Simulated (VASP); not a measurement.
Calculation: PBEsol GGA, VASP's PBE PAW potentials (set 64) (plane waves; VASP).

A VASP calculation is set up with these files.

File KPOINTS:
```
Automatic mesh
0
Gamma
6 6 6
0 0 0
```

### INCAR
```
! general
SYSTEM =KZnF3
PREC   =Accurate
ENCUT  =620
LREAL  =.FALSE.
LASPH  =.TRUE.

! electronic loop
EDIFF  =1E-6
NELM   =100
ALGO   =Normal
LMAXMIX=4

! smearing
ISMEAR =0
SIGMA  =0.05

! functional
GGA    =PS

! ions
IBRION =2
NSW    =40
ISIF   =3
EDIFFG =-0.02
PSTRESS=450

! output
LWAVE  =.FALSE.
LCHARG =.FALSE.
```

### POSCAR
```
KZnF3
1
    3.6902460033    -0.0000000000     0.0000000000
   -0.0000000000     3.6902460033    -0.0000000000
    0.0000000000    -0.0000000000     3.6902460033
K Zn F
1 1 3
Direct
  0.0000000000   0.0000000000   0.0000000000
  0.5000000000   0.5000000000   0.5000000000
  0.5000000000   0.0000000000   0.5000000000
  0.0000000000   0.5000000000   0.5000000000
  0.5000000000   0.5000000000   0.0000000000
```

POTCAR, in this order: K_sv Zn F (PBE.64 set). Program: vasp_std.

What does the run give for the energy per atom (σ→0) and band gap (on the k-mesh)?

```json
{
  "energy per atom (σ→0)": "-3.906 eV/atom",
  "band gap (on the k-mesh)": "4.45 eV"
}
```

**OSZICAR**
```
...
DAV:  10    -0.195278688014E+02    0.45423E-02   -0.45314E-02  1516   0.517E+00    0.153E-01
DAV:  11    -0.195281768477E+02   -0.30805E-03   -0.83870E-03  1454   0.118E+00    0.956E-02
DAV:  12    -0.195282702098E+02   -0.93362E-04   -0.49975E-04  1486   0.355E-01    0.974E-02
DAV:  13    -0.195282023077E+02    0.67902E-04   -0.75498E-04  1478   0.595E-01    0.255E-02
DAV:  14    -0.195281974616E+02    0.48462E-05   -0.88168E-05  1456   0.106E-01    0.124E-02
DAV:  15    -0.195281960085E+02    0.14531E-05   -0.13509E-05  1469   0.384E-02    0.229E-03
DAV:  16    -0.195281960251E+02   -0.16619E-07   -0.54579E-07   602   0.149E-02
   1 F= -.54136184E+01 E0= -.54136184E+01  d E =-.541362E+01
```

The compound is KZnF3 in the cubic perovskite structure. It was relaxed first under an external pressure of 45 GPa.
